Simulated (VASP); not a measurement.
# BaPbSe3 (perovskite type (invented)) (Pm-3m) in VASP: notebook

BaPbSe3 (perovskite type (invented)) is run at these levels: PBE; tasks: single point, relaxation of cell and atoms.

Program: VASP 6.6.1. These are calculated values, not measurements. Logs are shortened: lines on timing, memory, paths and dates and some standing lists are left out, and cuts for length are marked.

## (1) The cell of the first run

Symmetry: Pm-3m, No. 221, cubic system. Conventional cell: a = 5.495 Å, b = 5.495 Å, c = 5.495 Å, α = 90.00°, β = 90.00°, γ = 90.00°. Ba (site symmetry m-3m) has 12 Se at 3.89 Å and 8 Pb at 4.76 Å within 5.1 Å. Pb (site symmetry m-3m) has 6 Se at 2.75 Å within 3.6 Å. Se (site symmetry 4/mmm) has 2 Pb at 2.75 Å within 3.6 Å.

## (2) Single point, PBE

File INCAR:

```
PREC = Accurate
ENCUT = 520
EDIFF = 1E-7
ISMEAR = 0
SIGMA = 0.1
LREAL = False
LASPH = True
NELM = 60
ALGO = Normal
ISIF = 2
LWAVE = False
LCHARG = False
GGA = PE
NBANDS = 29
```

File KPOINTS:

```
Automatic mesh
0
Gamma
  8 8 8
```

File POSCAR:

```
BaPbSe3
1.0
    5.4952600512      0.0000000000      0.0000000000
    0.0000000000      5.4952600512      0.0000000000
    0.0000000000      0.0000000000      5.4952600512
Ba Pb Se
1 1 3
Direct
    0.0000000000      0.0000000000      0.0000000000
    0.5000000000      0.5000000000      0.5000000000
    0.5000000000      0.5000000000      0.0000000000
    0.5000000000      0.0000000000      0.5000000000
    0.0000000000      0.5000000000      0.5000000000
```

Potentials or basis: VASP PAW PBE potentials, release 64 (Ba_sv, Pb_d, Se).

On the command line:

```console
$ cat potpaw_PBE.64/Ba_sv/POTCAR potpaw_PBE.64/Pb_d/POTCAR potpaw_PBE.64/Se/POTCAR > POTCAR
$ mpirun -np 1 vasp_std > vasp.out
```

OUTCAR:

```text
PREC = Accurate
   ENCUT = 520
   EDIFF = 1E-7
   ISMEAR = 0
   LREAL = False
   LASPH = True
   NELM = 60
   ISIF = 2
   GGA = PE

 ion  position               nearest neighbor table
   1  0.000  0.000  0.000-
   2  0.500  0.500  0.500-   3 2.75   4 2.75   5 2.75   3 2.75   4 2.75   5 2.75
   3  0.500  0.500  0.000-   2 2.75   2 2.75
   4  0.500  0.000  0.500-   2 2.75   2 2.75
   5  0.000  0.500  0.500-   2 2.75   2 2.75

  LATTYP: Found a simple cubic cell.
 ALAT       =     5.4952600512

  Lattice vectors:

 A1 = (   5.4952600512,   0.0000000000,   0.0000000000)
 A2 = (   0.0000000000,   5.4952600512,   0.0000000000)
 A3 = (   0.0000000000,   0.0000000000,   5.4952600512)

Analysis of symmetry for initial positions (statically):
=====================================================================
 Subroutine PRICEL returns:
 Original cell was already a primitive cell.

 Routine SETGRP: Setting up the symmetry group for a
 simple cubic supercell.

 Subroutine GETGRP returns: Found 48 space group operations
 (whereof 48 operations were pure point group operations)
 out of a pool of 48 trial point group operations.

The static configuration has the point symmetry O_h .

Analysis of symmetry for dynamics (positions and initial velocities):
=====================================================================
 Subroutine PRICEL returns:
 Original cell was already a primitive cell.

 Routine SETGRP: Setting up the symmetry group for a
 simple cubic supercell.

 Subroutine GETGRP returns: Found 48 space group operations
 (whereof 48 operations were pure point group operations)
 out of a pool of 48 trial point group operations.

The dynamic configuration has the point symmetry O_h .

 Subroutine INISYM returns: Found 48 space group operations
 (whereof 48 operations are pure point group operations),
 and found     1 'primitive' translations

----------------------------------------------------------------------------------------

                                     Primitive cell

  volume of cell :     165.9452

  direct lattice vectors                    reciprocal lattice vectors
     5.495260051  0.000000000  0.000000000     0.181975009  0.000000000  0.000000000
     0.000000000  5.495260051  0.000000000     0.000000000  0.181975009  0.000000000
     0.000000000  0.000000000  5.495260051     0.000000000  0.000000000  0.181975009

  length of vectors
     5.495260051  5.495260051  5.495260051     0.181975009  0.181975009  0.181975009

  position of ions in fractional coordinates (direct lattice)
     0.000000000  0.000000000  0.000000000
     0.500000000  0.500000000  0.500000000
     0.500000000  0.500000000  0.000000000
     0.500000000  0.000000000  0.500000000
     0.000000000  0.500000000  0.500000000

  ion indices of the primitive-cell ions
   primitive index   ion index
                 1           1
                 2           2
                 3           3
                 4           4
                 5           5

----------------------------------------------------------------------------------------

 KPOINTS: Automatic mesh

Automatic generation of k-mesh.
 Grid dimensions read from file:
 generate k-points for:    8    8    8

 Generating k-lattice:

  Cartesian coordinates                     Fractional coordinates (reciprocal lattice)
     0.022746876  0.000000000  0.000000000     0.125000000  0.000000000  0.000000000
     0.000000000  0.022746876  0.000000000     0.000000000  0.125000000  0.000000000
     0.000000000  0.000000000  0.022746876     0.000000000  0.000000000  0.125000000

  Length of vectors
     0.022746876  0.022746876  0.022746876

  Shift w.r.t. Gamma in fractional coordinates (k-lattice)
     0.000000000  0.000000000  0.000000000

 Subroutine IBZKPT returns following result:
 ===========================================

 Found     35 irreducible k-points:

 Following reciprocal coordinates:
            Coordinates               Weight
  0.000000  0.000000  0.000000      1.000000
  0.125000  0.000000  0.000000      6.000000
  0.250000  0.000000  0.000000      6.000000
  0.375000  0.000000  0.000000      6.000000
  0.500000  0.000000  0.000000      3.000000
  0.125000  0.125000  0.000000     12.000000
[... 16 lines left out ...]
  0.375000  0.375000  0.125000     24.000000
  0.500000  0.375000  0.125000     24.000000
 [... further k-points ...]
   k-points           NKPTS =     35   k-points in BZ     NKDIM =     35   number of bands    NBANDS=     29
   number of dos      NEDOS =    301   number of ions     NIONS =      5
   total plane-waves  NPLWV =  74088
   dimension x,y,z NGX =    42 NGY =   42 NGZ =   42
   dimension x,y,z NGXF=    84 NGYF=   84 NGZF=   84
   ions per type =               1   1   3
   NGX,Y,Z   is equivalent  to a cutoff of  12.71, 12.71, 12.71 a.u.
   NGXF,Y,Z  is equivalent  to a cutoff of  25.41, 25.41, 25.41 a.u.
 SYSTEM =  unknown system
   PREC   = accura    normal or accurate (medium, high low for compatibility)
   ISTART =      0    job   : 0-new  1-cont  2-samecut
   ICHARG =      2    charge: 1-file 2-atom 10-const
   ISPIN  =      1    spin polarized calculation?
   LNONCOLLINEAR =      F non collinear calculations
   LSORBIT =      F    spin-orbit coupling
   LASPH  =      T    aspherical Exc in radial PAW
   ENCUT  =  520.0 eV  38.22 Ry    6.18 a.u.  10.22 10.22 10.22*2*pi/ulx,y,z
   NELM   =     60;   NELMIN=  2; NELMDL= -5     # of ELM steps
   EDIFF  = 0.1E-06   stopping-criterion for ELM
   LREAL  =      F    real-space projection
   EDIFFG = 0.1E-05   stopping-criterion for IOM
   NSW    =      0    number of steps for IOM
   IBRION =     -1    ionic relax: 0-MD 1-quasi-New 2-CG
   NFREE  =      0    steps in history (QN), initial steepest desc. (CG)
   ISIF   =      2    stress and relaxation
   ISYM   =      2    0-nonsym 1-usesym 2-fastsym
   POTIM  = 0.5000    time-step for ionic-motion
   TEBEG  =    0.0;   TEEND  =   0.0 temperature during run
   PSTRESS=    0.0 pullay stress
   NELECT =      42.0000    total number of electrons
   NUPDOWN=      -1.0000    fix difference up-down
   EMIN   =  10.00;   EMAX   =-10.00  energy-range for DOS
   EFERMI =   0.00;   METHOD = LEGACY
   ISMEAR =     0;   SIGMA  =   0.10  broadening in eV -4-tet -1-fermi 0-gaus
   EFERMI_NEDOS =   21; number of points for ismear=-14 and -15
   IALGO  =     38    algorithm
   IMIX   =      4    mixing-type and parameters
     AMIX     =   0.40;   BMIX     =  1.00
     AMIX_MAG =   1.60;   BMIX_MAG =  1.00
  volume/ion in A,a.u.               =      33.19       223.97
  Fermi-wavevector in a.u.,A,eV,Ry     =   1.035547  1.956899 14.590302  1.072357
  Thomas-Fermi vector in A             =   2.169895
   LORBIT       =      0    0 simple, 1 ext, 2 COOP (PROOUT), +10 PAW based schemes
   GGA     = PE    functional components
   LHFCALC =     F    Hartree Fock is set to
   AEXX    =    0.0000 exact exchange contribution
   IVDW    =     0    specifies the selected vdW correction
   LEPSILON=     F    determine dielectric tensor
   LRPA    =     F    only Hartree local field effects (RPA)
 non-spin polarized calculation
 Gauss-broadening in eV      SIGMA  =   0.10
  energy-cutoff  :      520.00
  volume of cell :      165.95
 maximum number of plane-waves:      4504
 NGX is ok and might be reduce to    42
   NGX = 21   NGY = 21   NGZ = 21

 number of electron      41.9999994 magnetization

 Free energy of the ion-electron system (eV)
  ---------------------------------------------------
  ext. energy  EPLUGINS =         0.00000000
  ---------------------------------------------------
  free energy    TOTEN  =       -19.44799489 eV

  energy without entropy =      -19.42979613  energy(sigma->0) =      -19.43889551

 E-fermi :   2.4822     XC(G=0):  -8.6839

 val. band max:        2.4655028811   @ k =   0.5000   0.3750   0.3750
 cond. band min:       2.4827680080   @ k =   0.3750   0.3750   0.2500
 fundamental gap:      0.0172651270
 Fermi energy:         2.4821877011

 k-point     1 :       0.0000    0.0000    0.0000
  band No.  band energies     occupation
      1     -25.5111      2.00000
      2     -14.3965      2.00000
      3     -14.3965      2.00000
      4     -14.1577      2.00000
      5     -14.1577      2.00000
      6     -14.1577      2.00000
[... 21 lines left out ...]
     28       5.8497      0.00000
     29       9.8697      0.00000

 k-point     2 :       0.1250    0.0000    0.0000
  band No.  band energies     occupation
      1     -25.5110      2.00000
      2     -14.3964      2.00000
      3     -14.3886      2.00000
      4     -14.1581      2.00000
      5     -14.1581      2.00000
      6     -14.1577      2.00000
[... 21 lines left out ...]
     28       6.0402      0.00000
     29       9.6662      0.00000

 k-point     3 :       0.2500    0.0000    0.0000
  band No.  band energies     occupation
      1     -25.5107      2.00000
      2     -14.3964      2.00000
      3     -14.3695      2.00000
      4     -14.1591      2.00000
      5     -14.1591      2.00000
      6     -14.1576      2.00000
[... 21 lines left out ...]
     28       6.5388      0.00000
     29       8.8882      0.00000

 k-point     4 :       0.3750    0.0000    0.0000
  band No.  band energies     occupation
      1     -25.5105      2.00000
      2     -14.3963      2.00000
      3     -14.3502      2.00000
      4     -14.1601      2.00000
      5     -14.1601      2.00000
      6     -14.1576      2.00000
[... 21 lines left out ...]
     28       7.1506      0.00000
     29       7.4283      0.00000

 k-point     5 :       0.5000    0.0000    0.0000
  band No.  band energies     occupation
      1     -25.5104      2.00000
      2     -14.3963      2.00000
      3     -14.3422      2.00000
      4     -14.1605      2.00000
      5     -14.1605      2.00000
      6     -14.1576      2.00000
[... 21 lines left out ...]
     28       7.4804      0.00000
     29       7.4804      0.00000
[... 510 lines left out ...]
     28       7.2721      0.00000
     29       8.0495      0.00000

 k-point    22 :       0.5000    0.2500    0.1250
  band No.  band energies     occupation
      1     -25.5099      2.00000
      2     -14.3718      2.00000
      3     -14.3295      2.00000
      4     -14.1619      2.00000
      5     -14.1609      2.00000
      6     -14.1594      2.00000
[... 21 lines left out ...]
     28       7.2031      0.00000
     29       8.0597      0.00000

 k-point    23 :       0.3750    0.3750    0.1250
  band No.  band energies     occupation
      1     -25.5097      2.00000
      2     -14.3654      2.00000
      3     -14.3238      2.00000
      4     -14.1625      2.00000
      5     -14.1604      2.00000
      6     -14.1604      2.00000
[... 21 lines left out ...]
     28       7.1187      0.00000
     29       7.4170      0.00000

 k-point    24 :       0.5000    0.3750    0.1250
  band No.  band energies     occupation
      1     -25.5096      2.00000
      2     -14.3638      2.00000
      3     -14.3169      2.00000
      4     -14.1629      2.00000
      5     -14.1609      2.00000
      6     -14.1604      2.00000
[... 21 lines left out ...]
     28       7.2350      0.00000
     29       7.2823      0.00000

 [... further k-points ...]

------------------------ aborting loop because EDIFF is reached ----------------------------------------

  FORCE on cell =-STRESS in cart. coord.  units (eV):
  Direction    XX          YY          ZZ          XY          YZ          ZX
  --------------------------------------------------------------------------------------
  -------------------------------------------------------------------------------------
  Total        0.1049582      0.1049582      0.1049582      0.0000000      0.0000000     -0.0000000
  in kB        1.0133559      1.0133559      1.0133559      0.0000000      0.0000000     -0.0000000
  external PRESSURE =       1.0133559 kB  Pullay stress =       0.0000000 kB

 VOLUME and BASIS-vectors are now :
 -----------------------------------------------------------------------------
  energy-cutoff  :      520.00
  volume of cell :      165.95
      direct lattice vectors                 reciprocal lattice vectors
     5.495260051  0.000000000  0.000000000     0.181975009  0.000000000  0.000000000
     0.000000000  5.495260051  0.000000000     0.000000000  0.181975009  0.000000000
     0.000000000  0.000000000  5.495260051     0.000000000  0.000000000  0.181975009

 POSITION                                       TOTAL-FORCE (eV/Angst)
 -----------------------------------------------------------------------------------
      0.00000      0.00000      0.00000         0.000000      0.000000      0.000000
      2.74763      2.74763      2.74763         0.000000      0.000000      0.000000
      2.74763      2.74763      0.00000         0.000000      0.000000      0.000000
      2.74763      0.00000      2.74763         0.000000      0.000000      0.000000
      0.00000      2.74763      2.74763         0.000000      0.000000      0.000000
 -----------------------------------------------------------------------------------
    total drift:                                0.000000     -0.000000     -0.000000

  FREE ENERGIE OF THE ION-ELECTRON SYSTEM (eV)
  ---------------------------------------------------
  free  energy   TOTEN  =       -19.4479948927 eV

  energy  without entropy=      -19.4297961271  energy(sigma->0) =      -19.43889551
```

It took 1.7 min on 1 thread of Intel Xeon 6975P-C (Granite Rapids), shared host; peak memory 0.37 GiB.

What came out:

* Free energy: -19.4480 eV
* Pressure: 0.1 GPa
* Band gap on the k mesh: zero (bands 21 and 22 overlap by 0.82 eV)

Levels at points of the mesh, in eV from the Fermi level:
```
           k point  band 18  band 19  band 20  band 21  band 22  band 23  band 24  band 25
(0.00, 0.00, 0.00)    -0.76    -0.76    -0.52    -0.52    -0.52     2.62     2.71     2.71
(0.50, 0.00, 0.00)    -1.15    -1.15    -0.81    -0.81     0.78     3.14     3.63     4.24
(0.50, 0.50, 0.00)    -1.40    -1.40    -0.40     0.15     1.66     3.15     3.15     3.97
(0.50, 0.50, 0.50)    -0.38     0.24     0.24     0.24     2.29     2.29     2.29     2.88
```

Caveat: spin-orbit coupling is left out, which moves the levels of the heavy elements.

## (3) Relaxation of cell and atoms, PBE

This run uses another cell than the first one, of 33.43 Å³/atom.

File INCAR:

```
SYSTEM = BaPbSe3
PREC = Accurate
ENCUT = 600
EDIFF = 1E-6
ISMEAR = 0
SIGMA = 0.1
LREAL = .False.
LASPH = .True.
NELM = 100
ALGO = Normal
ISIF = 3
LWAVE = .False.
LCHARG = .False.
GGA = PE
IBRION = 2
NSW = 100
EDIFFG = -0.005
```

File KPOINTS:

```
regular mesh
0
Gamma
  8 8 8
  0 0 0
```

POSCAR, as its differences from that of step 2:

```diff
@@ -2,5 +2,5 @@
 1.0
-    5.4952600512      0.0000000000      0.0000000000
-    0.0000000000      5.4952600512      0.0000000000
-    0.0000000000      0.0000000000      5.4952600512
+    5.5084145540      0.0000000000      0.0000000000
+    0.0000000000      5.5084145540      0.0000000000
+    0.0000000000      0.0000000000      5.5084145540
 Ba Pb Se
```

Potentials or basis: VASP PAW PBE potentials, release 64 (Ba_sv, Pb_d, Se).

On the command line:

```console
$ cat potpaw_PBE.64/Ba_sv/POTCAR potpaw_PBE.64/Pb_d/POTCAR potpaw_PBE.64/Se/POTCAR > POTCAR
$ mpirun -np 1 vasp_std > vasp.out
```

Run time: 2.8 min. Hardware: 1 thread of Intel Xeon 6975P-C (Granite Rapids), shared host; peak memory 0.45 GiB.

Results (log left out):

* Free energy: -19.4489 eV
* Relaxed volume: 33.27 Å³/atom
* Relaxed cell: a = 5.500 Å, b = 5.500 Å, c = 5.500 Å, α = 90.00°, β = 90.00°, γ = 90.00°
* Space group after relaxing (to 0.1 Å): Pm-3m (No. 221)
* Energy gained by relaxing: 0.1 meV/atom
* Ionic steps: 2
* Pressure after relaxing: 0.0 GPa
* Band gap on the k mesh: zero (bands 21 and 22 overlap by 0.82 eV)

The path:
```tsv
step	energy change (eV)	largest force (eV/Å)	pressure (GPa)	volume (Å³)
1	0.0000	0.0000	-0.16	167.14
2	-0.0004	0.0000	0.02	166.33
```

Final structure:
```
Ba Pb Se
1.0
     5.49956    0.00000    0.00000
     0.00000    5.49956    0.00000
     0.00000    0.00000    5.49956
Ba Pb Se
1 1 3
Direct
  0.00000 0.00000 0.00000
  0.50000 0.50000 0.50000
  0.50000 0.50000 0.00000
  0.50000 0.00000 0.50000
  0.00000 0.50000 0.50000
```

Levels at points of the mesh, in eV from the Fermi level:
```csv
k point,band 18,band 19,band 20,band 21,band 22,band 23,band 24,band 25
"(0.00, 0.00, 0.00)",-0.76,-0.76,-0.52,-0.52,-0.52,2.62,2.71,2.71
"(0.50, 0.00, 0.00)",-1.15,-1.15,-0.81,-0.81,0.77,3.14,3.63,4.24
"(0.50, 0.50, 0.00)",-1.39,-1.39,-0.40,0.15,1.65,3.14,3.14,3.97
"(0.50, 0.50, 0.50)",-0.38,0.24,0.24,0.24,2.29,2.29,2.29,2.86
```

Caveat: spin-orbit coupling is left out, which moves the levels of the heavy elements.
